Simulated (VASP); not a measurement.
A convergence study with VASP on Mo (bcc): one setting is varied, all else stays as given below, so the limit is that of these other settings.

```
CELL_PARAMETERS angstrom
     -1.57500     1.57500     1.57500
      1.57500    -1.57500     1.57500
      1.57500     1.57500    -1.57500
ATOMIC_POSITIONS crystal
  Mo 0.00000 0.00000 0.00000
```

Calculation: PBEsol GGA, VASP's PBE PAW potentials (set 64) (plane waves; VASP). The tightest run used: 550 eV cut-off, 22×22×22 Monkhorst-Pack mesh, first-order Methfessel-Paxton smearing of 0.10 eV, potentials Mo_sv.

Q: The settings run are 1×1×1 mesh; 2×2×2 mesh; 3×3×3 mesh; 4×4×4 mesh; 5×5×5 mesh; 6×6×6 mesh; 7×7×7 mesh; 8×8×8 mesh; 9×9×9 mesh; 10×10×10 mesh; 11×11×11 mesh; 12×12×12 mesh; 13×13×13 mesh; 14×14×14 mesh; 15×15×15 mesh; 16×16×16 mesh; 17×17×17 mesh; 18×18×18 mesh; 19×19×19 mesh; 20×20×20 mesh; 21×21×21 mesh; 22×22×22 mesh. From which on does the stress (every component) stay within 0.5 GPa of the tightest run?

A: From 13×13×13 mesh on: it is off by 0.37 there and by no more than 0.5 in any finer run, while 12×12×12 mesh is off by 0.56.
```tsv
setting	E (eV/atom)	pressure (GPa)	irreducible k-points	difference judged (GPa)
1×1×1 mesh	-10.7824	140.98	1	145.78
2×2×2 mesh	-8.8491	36.06	2	40.86
3×3×3 mesh	-11.2022	8.34	4	13.14
4×4×4 mesh	-11.9751	-7.29	6	2.49
5×5×5 mesh	-11.7973	-7.44	10	2.64
6×6×6 mesh	-11.7328	-4.31	14	0.48
7×7×7 mesh	-11.7340	-4.02	20	0.78
8×8×8 mesh	-11.7661	-4.72	26	0.08
9×9×9 mesh	-11.7893	-5.23	35	0.43
10×10×10 mesh	-11.7882	-5.44	44	0.65
11×11×11 mesh	-11.7480	-4.54	56	0.26
12×12×12 mesh	-11.7599	-4.23	68	0.56
13×13×13 mesh	-11.7755	-5.16	84	0.37
14×14×14 mesh	-11.7798	-5.21	100	0.42
15×15×15 mesh	-11.7710	-4.50	120	0.29
16×16×16 mesh	-11.7679	-4.72	140	0.07
17×17×17 mesh	-11.7768	-4.67	165	0.12
18×18×18 mesh	-11.7766	-4.94	190	0.15
19×19×19 mesh	-11.7742	-4.79	220	0.01
20×20×20 mesh	-11.7728	-4.63	250	0.16
21×21×21 mesh	-11.7722	-4.82	286	0.03
22×22×22 mesh	-11.7738	-4.80	322	0.00
```

The compound is Mo in the bcc structure. The cell was not relaxed at this level.
